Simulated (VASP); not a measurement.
Method: PBEsol GGA, VASP's PBE PAW potentials (set 64) (plane waves; VASP).

VASP input:

POSCAR:
```
Sm(GePd)2
1
   -2.1472050000     2.1472050000     5.0455400000
    2.1472050000    -2.1472050000     5.0455400000
    2.1472050000     2.1472050000    -5.0455400000
Sm Ge Pd
1 2 2
Direct
  0.0000000000   0.0000000000   0.0000000000
  0.6214600000   0.6214600000   0.0000000000
  0.3785400000   0.3785400000   0.0000000000
  0.2500000000   0.7500000000   0.5000000000
  0.7500000000   0.2500000000   0.5000000000
```

**INCAR**
```
EDIFF=1E-6
LORBIT=11
ISIF=2   # forces and stress, cell fixed
SYSTEM=Sm(GePd)2
NELM=100   # most electronic steps
ALGO=Normal   # blocked Davidson
LWAVE=.False.
ENCUT=300   # plane-wave cut-off (eV)
ISPIN=2   # spin-polarised
PREC=Accurate
SIGMA=0.1   # width (eV)
GGA=PS   # PBEsol
ISMEAR=-1
LMAXMIX=6   # l cut-off of mixed one-centre charges
LREAL=.False.   # projection in real space or not
LASPH=.True.   # aspherical one-centre terms
LCHARG=.False.
```

### KPOINTS
```
Automatic mesh
0
Gamma
 5 5 5
```

POTCAR, in this order: Sm Ge_d Pd (PBE.64 set). Program: vasp_std. The INCAR's line for the spin-polarised start is left out here.

What VASP printed:

**OSZICAR**
```
       N       E                     dE             d eps       ncg     rms          rms(c)
DAV:   1     0.482843168210E+03    0.48284E+03   -0.19993E+04  3873   0.277E+03
DAV:   2     0.669452602521E+02   -0.41590E+03   -0.37958E+03  3056   0.600E+02
DAV:   3    -0.264674074467E+02   -0.93413E+02   -0.89854E+02  3192   0.177E+02
DAV:   4    -0.345115474452E+02   -0.80441E+01   -0.78830E+01  4617   0.546E+01
DAV:   5    -0.349434807715E+02   -0.43193E+00   -0.43077E+00  5208   0.124E+01    0.357E+01
DAV:   6    -0.390058484207E+02   -0.40624E+01   -0.17547E+01  3778   0.323E+01    0.540E+01
DAV:   7    -0.363350567160E+02    0.26708E+01   -0.80406E+00  4535   0.284E+01    0.253E+01
DAV:   8    -0.382320493059E+02   -0.18970E+01   -0.78898E+00  4084   0.190E+01    0.253E+01
DAV:   9    -0.365085692109E+02    0.17235E+01   -0.92791E+00  4022   0.396E+01    0.226E+01
DAV:  10    -0.357691920435E+02    0.73938E+00   -0.20346E+00  4100   0.978E+00    0.125E+01
DAV:  11    -0.356144672025E+02    0.15472E+00   -0.22526E-01  4542   0.325E+00    0.106E+01
DAV:  12    -0.356070229101E+02    0.74443E-02   -0.22917E-02  5096   0.512E-01    0.108E+01
DAV:  13    -0.356084326824E+02   -0.14098E-02   -0.19818E-03  4832   0.200E-01    0.111E+01
DAV:  14    -0.356242483127E+02   -0.15816E-01   -0.50680E-03  4229   0.734E-01    0.758E+00
DAV:  15    -0.356193912313E+02    0.48571E-02   -0.57919E-03  4416   0.644E-01    0.504E+00
DAV:  16    -0.356122291218E+02    0.71621E-02   -0.57180E-03  4630   0.573E-01    0.437E+00
DAV:  17    -0.356038380986E+02    0.83910E-02   -0.18354E-03  4524   0.410E-01    0.351E+00
DAV:  18    -0.356020039143E+02    0.18342E-02   -0.63949E-03  4639   0.569E-01    0.199E+00
DAV:  19    -0.355962851439E+02    0.57188E-02   -0.16688E-02  4351   0.104E+00    0.911E-01
DAV:  20    -0.355959561225E+02    0.32902E-03   -0.17638E-03  4552   0.390E-01    0.269E-01
DAV:  21    -0.355959475101E+02    0.86124E-05   -0.25625E-04  4621   0.965E-02    0.191E-01
DAV:  22    -0.355959503047E+02   -0.27946E-05   -0.12165E-04  4887   0.782E-02    0.183E-01
DAV:  23    -0.355959525026E+02   -0.21980E-05   -0.43574E-05  4429   0.524E-02    0.643E-02
DAV:  24    -0.355959594636E+02   -0.69610E-05   -0.16520E-05  3546   0.233E-02    0.611E-02
DAV:  25    -0.355959560825E+02    0.33811E-05   -0.69744E-06  3334   0.248E-02    0.115E-02
DAV:  26    -0.355959573608E+02   -0.12784E-05   -0.29784E-06  2514   0.147E-02    0.341E-02
DAV:  27    -0.355959562337E+02    0.11271E-05   -0.16074E-06  2436   0.128E-02    0.640E-03
DAV:  28    -0.355959561668E+02    0.66952E-07   -0.32215E-07  2070   0.457E-03
   1 F= -.35595956E+02 E0= -.35415569E+02  d E =-.360775E+00  mag=     5.7855
```

### OUTCAR
```
------------------------ aborting loop because EDIFF is reached ----------------------------------------
  FORCE on cell =-STRESS in cart. coord.  units (eV):
  Direction    XX          YY          ZZ          XY          YZ          ZX
  --------------------------------------------------------------------------------------
  Total       -1.3458556     -1.3458556     -0.2448572      0.0000000      0.0000000      0.0000000
  in kB      -23.1736463    -23.1736463     -4.2160800      0.0000000      0.0000000      0.0000000
  external PRESSURE =     -16.8544575 kB  Pullay stress =       0.0000000 kB
  volume of cell :       93.05
      direct lattice vectors                 reciprocal lattice vectors
    -2.147205000  2.147205000  5.045540000     0.000000000  0.232860859  0.099097421
     2.147205000 -2.147205000  5.045540000     0.232860859  0.000000000  0.099097421
     2.147205000  2.147205000 -5.045540000     0.232860859  0.232860859  0.000000000
 POSITION                                       TOTAL-FORCE (eV/Angst)
 -----------------------------------------------------------------------------------
      0.00000      0.00000      0.00000         0.000000      0.000000     -0.000000
      0.00000      0.00000      6.27120         0.000000      0.000000      0.296825
      0.00000      0.00000      3.81988        -0.000000     -0.000000     -0.296825
      2.14721     -0.00000      2.52277         0.000000      0.000000     -0.000000
     -0.00000      2.14721      2.52277         0.000000      0.000000     -0.000000
 -----------------------------------------------------------------------------------
    total drift:                                0.000000      0.000000     -0.000000
  FREE ENERGIE OF THE ION-ELECTRON SYSTEM (eV)
  ---------------------------------------------------
  free  energy   TOTEN  =       -35.5959561668 eV

  energy  without entropy=      -35.2351809792  energy(sigma->0) =      -35.41556857

 total charge

# of ion       s       p       d       f       tot
--------------------------------------------------
    1        2.021   5.629   0.414   5.453  13.517
    2        1.117   1.242  10.070   0.000  12.429
    3        1.117   1.242  10.070   0.000  12.429
    4        0.491   0.544   8.550   0.000   9.585
    5        0.491   0.544   8.550   0.000   9.585
--------------------------------------------------
tot          5.237   9.200  37.655   5.453  57.545

 magnetization (x)

# of ion       s       p       d       f       tot
--------------------------------------------------
    1       -0.014  -0.074   0.077   5.411   5.400
    2       -0.006   0.001   0.003   0.000  -0.002
    3       -0.006   0.001   0.003   0.000  -0.002
    4       -0.003   0.006   0.013   0.000   0.016
    5       -0.003   0.006   0.013   0.000   0.016
--------------------------------------------------
tot         -0.032  -0.061   0.109   5.411   5.428
```
(Selected blocks of OUTCAR.)

### OUTCAR
```
 val. band max:        6.9772687869   @ k =   0.4000   0.2000   0.0000

 cond. band min:       6.9871398511   @ k =   0.2000  -0.0000   0.0000


 Fermi energy:         6.9775120403

 spin component 1

 k-point     1 :       0.0000    0.0000    0.0000
  band No.  band energies     occupation
      1     -32.7793      1.00000
      2     -17.4195      1.00000
      3     -17.3330      1.00000
      4     -17.3330      1.00000
      5     -17.2594      1.00000
      6     -17.2511      1.00000
      7     -17.2492      1.00000
      8     -17.2414      1.00000
      9     -17.2414      1.00000
     10     -17.2330      1.00000
     11     -17.1868      1.00000
     12     -12.3653      1.00000
     13     -12.3284      1.00000
     14     -12.3284      1.00000
     15      -4.0392      1.00000
     16      -1.0475      1.00000
     17       1.1429      1.00000
     18       2.4290      1.00000
     19       2.4290      1.00000
     20       2.5659      1.00000
     21       3.9721      1.00000
     22       3.9721      1.00000
     23       4.0593      1.00000
     24       4.2887      1.00000
     25       4.7561      1.00000
     26       4.8757      1.00000
     27       5.6132      1.00000
     28       5.9285      0.99997
     29       5.9285      0.99997
     30       6.6580      0.96064
     31       6.6580      0.96064
     32       6.7143      0.93288
     33       6.8000      0.85507
     34       6.8336      0.80825
     35       6.8336      0.80825
     36       6.8644      0.75599
     37       6.9575      0.54978
     38       8.9996      0.00000
     39       8.9996      0.00000
     40      10.1795      0.00000
     41      10.3316      0.00000

 k-point     2 :       0.2000   -0.0000    0.0000
  band No.  band energies     occupation
      1     -32.7779      1.00000
      2     -17.4195      1.00000
      3     -17.3345      1.00000
      4     -17.3333      1.00000
      5     -17.2607      1.00000
...
```

At this cut-off the stress carries a Pulay error, which pulls relaxed volumes low. The run starts from 5 μB on Sm and none elsewhere; with one Sm per cell, only ferromagnetic order is covered. The Sm 4f electrons are in the valence, with no Hubbard U and no spin–orbit coupling. Plain PBEsol then leaves 4f bands partly filled at the Fermi level, a known failing of semilocal functionals for localised 4f shells, so the moment and the bands near the Fermi level aren't to be taken as the real compound's.

The structure comes from a computed database's Pd2SmGe2 entry (I4/mmm); how it stands against other phases isn't given here. The cell was not relaxed at this level. The k-mesh is coarse (spacing up to 0.41 per Å, 2π included), so the numbers may not be converged in it.
